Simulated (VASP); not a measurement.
Wanted: the native input for a VASP 6.6.1 run.

```yaml
Task: relaxation of the atoms
Functional: PBE
Dispersion: D3(BJ)
Potentials_or_basis: VASP PAW PBE potentials, release 64 (Ti_sv, Cl)
Cutoff: 520 eV
k_mesh: 1 × 1 × 1
Occupations: gaussian, width 0.01 eV
Spin: no spin polarisation
Hubbard_terms: Ti d U = 1.0 eV
Further_INCAR_settings: ALGO = Fast; EDIFF = 1e-06; IBRION = 2; EDIFFG = -0.01; NSW = 60
```

The structure of TiCl4 lies in POSCAR:

```
TiCl4
1.0
   13.0000000000      0.0000000000      0.0000000000
    0.0000000000     13.3000000000      0.0000000000
    0.0000000000      0.0000000000     13.6000000000
Ti Cl
1 4
Direct
    0.5000000000      0.5000000000      0.5000000000
    0.5963730800      0.5941992500      0.5921213200
    0.5963730800      0.4058007500      0.4078786800
    0.4036269200      0.5941992500      0.4078786800
    0.4036269200      0.4058007500      0.5921213200
```

These files were run (other wordings do the same):

INCAR

```
ALGO = Fast
EDIFF = 1E-6
EDIFFG = -0.01
ENCUT = 520
GGA = PE
IBRION = 2
ISIF = 2
ISMEAR = 0
IVDW = 12
LASPH = T
LCHARG = F
LDAU = T
LDAUJ = 0 0
LDAUL = 2 -1
LDAUPRINT = 1
LDAUTYPE = 2
LDAUU = 1 0
LMAXMIX = 4
LREAL = F
LWAVE = F
NELM = 100
NSW = 60
PREC = Accurate
SIGMA = 0.01
```

KPOINTS

```
k-points
0
Gamma
  1 1 1
```

Potentials or basis: VASP PAW PBE potentials, release 64 (Ti_sv, Cl).

The run is started by

```sh
$ cat potpaw_PBE.64/Ti_sv/POTCAR potpaw_PBE.64/Cl/POTCAR > POTCAR
$ mpirun -np 1 vasp_gam > vasp.out
```

Results of the run:

```yaml
Energy_gained_by_relaxing: 2.3 meV/atom
Ionic_steps: 3
Gap_between_the_frontier_levels: 3.71 eV
Dispersion_energy_per_atom: -0.046 eV
```

It took 13 min on 1 thread of Intel(R) Xeon(R) Platinum 8375C CPU @ 2.90GHz (Ice Lake), on a shared host, peak memory 1.4 GiB.
